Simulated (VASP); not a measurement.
# SiNi: structure and properties in VASP, part 3 of 5

Aim: relax SiNi with r2SCAN, compute its properties on that cell and hold them against experiment. The start is a cell from a database of measured crystal structures.

VASP 6.6.1; r2SCAN, spin-polarised from a ferromagnetic start; plane waves and PAW (Si, Ni).

Still holding for the runs below: The k-mesh is coarse for a metal.

So far. Step 2 (Full relaxation (r2SCAN)): It ends with a largest force of 0.006 eV/Å and a pressure of 0.00 GPa. The volume lies -1.7 % from that of the database's start, which holds the thermal and zero-point expansion of its experiment. Step 3 (Second relaxation): It ends with a largest force of 0.007 eV/Å and a pressure of 0.00 GPa. The volume moved by only 0.04 %, so the volume is settled. The relaxed cell has a, b, c = 5.096, 3.340, 5.583 Å (conventional setting).

## (4) Density, ELF and potential (r2SCAN)

A single point on the relaxed cell gives a clean self-consistent state, with density, ELF and potential written out.

INCAR reads:

```
SYSTEM = SiNi
PREC = Accurate
ENCUT = 400
EDIFF = 1E-06
NELM = 100
ISMEAR = 0
SIGMA = 0.05
LREAL = .FALSE.
ALGO = Normal
METAGGA = R2SCAN
LASPH = .TRUE.
NBANDS = 43
ISPIN = 2
MAGMOM = 0 0 0 0 1 1 1 1
LMAXMIX = 4
LORBIT = 11
LWAVE = .FALSE.
LCHARG = .TRUE.
ISIF = 2
LELF = .TRUE.
LVHAR = .TRUE.
```

POSCAR reads:

```
SiNi
1.0
    5.0958065375      0.0000000000      0.0000000000
    0.0000000000      3.3403347885      0.0000000000
    0.0000000000      0.0000000000      5.5828868782
Si Ni
4 4
Direct
    0.3210913218      0.7500000000      0.0830376570
    0.1789086782      0.2500000000      0.5830376570
    0.8210913218      0.7500000000      0.4169623430
    0.6789086782      0.2500000000      0.9169623430
    0.0077000757      0.2500000000      0.1892596210
    0.4922999243      0.7500000000      0.6892596210
    0.5077000757      0.2500000000      0.3107403790
    0.9922999243      0.7500000000      0.8107403790
```

KPOINTS reads:

```
Automatic mesh
0
Gamma
5 7 4
0 0 0
```

Potentials, in the order of the species: Si and Ni (PBE family, release 64).

Run with:

```bash
$ mpirun -np 4 vasp_std
```

The log of the run:

```text
[banner, memory and clock lines left out]
running    4 mpi-ranks, on    1 nodes
 distrk:  each k-point on    4 cores,    1 groups
 distr:  one band on    1 cores,    4 groups

 POSCAR found type information on POSCAR SiNi
 POSCAR found :  2 types and       8 ions
 [... a notice as in an earlier step ...]

 LDA part: xc-table for (None), standard interpolation
|                                                                             |
|           W    W    AA    RRRRR   N    N  II  N    N   GGGG   !!!           |
|           W    W   A  A   R    R  NN   N  II  NN   N  G    G  !!!           |
|           W    W  A    A  R    R  N N  N  II  N N  N  G       !!!           |
|           W WW W  AAAAAA  RRRRR   N  N N  II  N  N N  G  GGG   !            |
|           WW  WW  A    A  R   R   N   NN  II  N   NN  G    G                |
|           W    W  A    A  R    R  N    N  II  N    N   GGGG   !!!           |
|                                                                             |
|     The number of bands has been changed from the values supplied in        |
|     The orbitals not found in the WAVECAR file will be initialized with     |
|     random numbers, which is usually adequate. For correlated               |
|     calculations, however, you should redo the groundstate calculation.     |
|     I found NBANDS = 43. Now, NBANDS = 44.                                  |
|                                                                             |

 POSCAR, INCAR and KPOINTS ok, starting setup
 FFT: planning ... GRIDC
 FFT: planning ... GRID_SOFT
 FFT: planning ... GRID
 WAVECAR not read
 entering main loop
       N       E                     dE             d eps       ncg     rms          rms(c)
DAV:   1     0.300070235120E+03    0.30007E+03   -0.20342E+04  6336   0.128E+03
DAV:   2    -0.683913725837E+02   -0.36846E+03   -0.34541E+03  6356   0.305E+02
DAV:   3    -0.986648721645E+02   -0.30273E+02   -0.29023E+02  7100   0.103E+02
DAV:   4    -0.994809322296E+02   -0.81606E+00   -0.81183E+00  7540   0.164E+01
DAV:   5    -0.995045581424E+02   -0.23626E-01   -0.23618E-01  7776   0.256E+00    0.294E+01
DAV:   6    -0.101428575102E+03   -0.19240E+01   -0.93510E+01  7252   0.149E+02    0.363E+01
DAV:   7    -0.865193467710E+02    0.14909E+02   -0.30374E+01  7584   0.885E+01    0.713E+00
DAV:   8    -0.867602431618E+02   -0.24090E+00   -0.38489E+00  9012   0.182E+01    0.502E+00
DAV:   9    -0.867037207571E+02    0.56522E-01   -0.44824E-01  8232   0.759E+00    0.140E+00
DAV:  10    -0.867113956412E+02   -0.76749E-02   -0.29962E-02  8856   0.191E+00    0.626E-01
DAV:  11    -0.867126091804E+02   -0.12135E-02   -0.41529E-03  8408   0.552E-01    0.292E-01
DAV:  12    -0.867130597284E+02   -0.45055E-03   -0.11717E-03  7392   0.336E-01    0.149E-01
DAV:  13    -0.867131330809E+02   -0.73353E-04   -0.18617E-04  7736   0.117E-01    0.647E-02
DAV:  14    -0.867131479359E+02   -0.14855E-04   -0.27998E-05  7084   0.361E-02    0.162E-02
DAV:  15    -0.867131513179E+02   -0.33821E-05   -0.68567E-06  7084   0.184E-02    0.450E-03
DAV:  16    -0.867131520185E+02   -0.70056E-06   -0.81485E-07  3740   0.770E-03
   1 F= -.86713152E+02 E0= -.86712197E+02  d E =-.190929E-02  mag=    -0.0001
```

The job ended after 1.9 min (4 MPI ranks of Intel Xeon Platinum 8559C (Emerald Rapids), shared host; peak memory 0.67 GiB).

Parts of OUTCAR (step 4):

```text
  LATTYP: Found a simple orthorhombic cell.
 ALAT       =     3.3403347885
 B/A-ratio  =     1.5255376662
 C/A-ratio  =     1.6713554873

 Found     36 irreducible k-points:

   k-points           NKPTS =     36   k-points in BZ     NKDIM =     36   number of bands    NBANDS=     44

   ENCUT  =  400.0 eV  29.40 Ry    5.42 a.u.   8.31  5.45  9.10*2*pi/ulx,y,z

   NELECT =      56.0000    total number of electrons

 E-fermi :  10.5857

 spin component 1
 k-point     1 :       0.0000    0.0000    0.0000
  band No.  band energies     occupation
    ...
     24       8.5441      1.00000
     25       8.5596      1.00000
     26       9.3741      1.00000
     27       9.3800      1.00000
     28       9.5955      1.00000
     29      11.3061      0.00000
     30      12.0970      0.00000
     31      14.1491      0.00000
     32      14.7456      0.00000
     33      15.0754      0.00000
    ...

 k-point     2 :       0.2000    0.0000    0.0000
  band No.  band energies     occupation
    ...
     24       8.5022      1.00000
     25       8.5483      1.00000
     26       9.0741      1.00000
     27       9.8346      1.00000
     28       9.9495      1.00000
     29      12.4331      0.00000
     30      12.5578      0.00000
     31      13.6835      0.00000
     32      14.9995      0.00000
     33      15.0511      0.00000
    ...

 k-point     3 :       0.4000    0.0000    0.0000
  band No.  band energies     occupation
    ...
     22       8.0748      1.00000
     23       8.4533      1.00000
     24       8.5161      1.00000
     25       8.5340      1.00000
     26       8.7231      1.00000
     27      10.9035      0.00000
     28      11.0904      0.00000
     29      12.4440      0.00000
     30      12.6396      0.00000
     31      14.5780      0.00000
    ...

 k-point     4 :       0.0000    0.1429    0.0000
  band No.  band energies     occupation
    ...
     24       8.5099      1.00000
     25       8.8626      1.00000
     26       9.0657      1.00000
     27       9.4274      1.00000
     28       9.6755      1.00000
     29      11.2767      0.00000
     30      12.2896      0.00000
     31      12.3769      0.00000
     32      13.2004      0.00000
     33      14.7363      0.00000
    ...

  Total       -0.0415104      0.0288303     -0.0662778      0.0000000      0.0000000      0.0000000
  in kB       -0.6998515      0.4860684     -1.1174214      0.0000000      0.0000000      0.0000000
  external PRESSURE =      -0.4437348 kB  Pullay stress =       0.0000000 kB

  energy-cutoff  :      400.00
  volume of cell :       95.03
      direct lattice vectors                 reciprocal lattice vectors
     5.095806537  0.000000000  0.000000000     0.196239789  0.000000000  0.000000000
     0.000000000  3.340334788  0.000000000     0.000000000  0.299371190  0.000000000
     0.000000000  0.000000000  5.582886878     0.000000000  0.000000000  0.179118800

 POSITION                                       TOTAL-FORCE (eV/Angst)
 -----------------------------------------------------------------------------------
      1.63622      2.50525      0.46359         0.006284      0.000000      0.002367
      0.91168      0.83508      3.25503        -0.006284      0.000000      0.002367
      4.18412      2.50525      2.32785         0.006284      0.000000     -0.002367
      3.45959      0.83508      5.11930        -0.006284      0.000000     -0.002367
      0.03924      0.83508      1.05662         0.002310     -0.000000     -0.002905
      2.50867      2.50525      3.84806        -0.002310     -0.000000     -0.002905
      2.58714      0.83508      1.73483         0.002310     -0.000000      0.002905
      5.05657      2.50525      4.52627        -0.002310      0.000000      0.002905
 -----------------------------------------------------------------------------------
    total drift:                                0.000000      0.000000     -0.000000

  FREE ENERGIE OF THE ION-ELECTRON SYSTEM (eV)
  ---------------------------------------------------
  free  energy   TOTEN  =       -86.7131520185 eV

  energy  without entropy=      -86.7112427300  energy(sigma->0) =      -86.71219737

 magnetization (x)
# of ion       s       p       d       tot
------------------------------------------
    1        0.000   0.000   0.000   0.000
    2        0.000   0.000   0.000   0.000
    3        0.000   0.000   0.000   0.000
    4        0.000   0.000   0.000   0.000
    5       -0.000  -0.000   0.000   0.000
    6       -0.000  -0.000   0.000   0.000
    7       -0.000  -0.000   0.000   0.000
    8       -0.000  -0.000   0.000   0.000
--------------------------------------------------
tot          0.000   0.000   0.000   0.000

[... 6 parts as in an earlier step ...]

[... 9 further parts left out ...]
```

With spin, VASP writes an ELF for each channel.

Numbers from this step:

* SCF cycles: 16
* bands: 44
* energy at zero smearing: -86.7122 eV
* pressure: -0.04437 GPa

Valence electrons inside each PAW sphere by angular momentum. Sphere charges, by row:

```tsv
atom	s (e)	p (e)	d (e)	tot (e)
Si1	0.753	0.88	0	1.633
Si2	0.753	0.88	0	1.633
Si3	0.753	0.88	0	1.633
Si4	0.753	0.88	0	1.633
Ni5	0.524	0.695	8.463	9.683
Ni6	0.524	0.695	8.463	9.683
Ni7	0.524	0.695	8.463	9.683
Ni8	0.524	0.695	8.463	9.683
```

Valence density in the ac plane at fractional y = 0.250, with atoms of Si and Ni within 0.2 Å of it. It is the smooth field of the valence electrons, not physical close to the nuclei.

Ten steps, logarithmic in the rise over the least value, from '0' (0 e/Å³) to '9' (11 e/Å³), each cell a mean:
```
21111123201332
21111123201332
22211123322322
22222222222222
33223222221112
32013322111112
32013322111112
33333333221122
33333467532222
43333589852233
76323699853347
98533477632369
98522334333358
75322223333346
32211223333333
```
Columns run along a (5.1 Å), rows up along c (5.6 Å). Atoms in or near the plane, at fractional coordinates: Si at (0.18, 0.58), Si at (0.68, 0.92), Ni at (0.01, 0.19), Ni at (0.51, 0.31).

Electrostatic potential energy in the ac plane at fractional y = 0.250, with atoms of Si and Ni within 0.2 Å of it. With pseudopotentials it is smooth inside the atoms' cores, unlike the true potential.

Ten even steps from '0' (-93 eV) to '9' (2 eV), each cell a mean:
```
99999997200599
99999998301599
99999998645799
99889999988999
86457999999999
83005999999999
83005999999999
86457999999999
99889865799999
88999720389999
46899720389986
03899864689972
03899998999972
57999999888986
99999998645799
```
Columns run along a (5.1 Å; values clipped at the 3rd and 97th percentile), rows up along c (5.6 Å). Atoms in or near the plane, at fractional coordinates: Si at (0.18, 0.58), Si at (0.68, 0.92), Ni at (0.01, 0.19), Ni at (0.51, 0.31).

ELF of up spins in the ac plane at fractional y = 0.250, with atoms of Si and Ni within 0.2 Å of it. It is the smooth field of the valence electrons, not physical close to the nuclei.

Ten even steps from '0' (0.00) to '9' (0.70), each cell a mean:
```
32110146413896
32210147422796
45432258855775
78765446876545
88557754443225
74127963211014
64138963211014
88789742222235
79998411233445
34664200023433
01243100023321
00233211134310
00234334567420
12334457999841
22222258878974
```
Columns run along a (5.1 Å), rows up along c (5.6 Å). Atoms in or near the plane, at fractional coordinates: Si at (0.18, 0.58), Si at (0.68, 0.92), Ni at (0.01, 0.19), Ni at (0.51, 0.31).

In this run the pressure is -0.04 GPa, small enough to go on.

[end of part 3 of 5]

[Lines on the potential files, build, host, timing and source positions are cut from VASP's logs without a mark.]

[Logs are printed without paths, hosts, clocks, repeated set-up lines and the standing remarks that a program may print on its own settings, such as how far it seeks lower states.]

[Hosts, paths, dates, database ids (printed as entryN), source tags and the programs' standing remarks are cut or masked in the printed files.]

[A measured line is paired with the nearest computed mode of its activity, which favours agreement.]

[In band tables of VASP the shares of atoms and orbitals are scaled to a sum of 1 inside the atoms' spheres.]
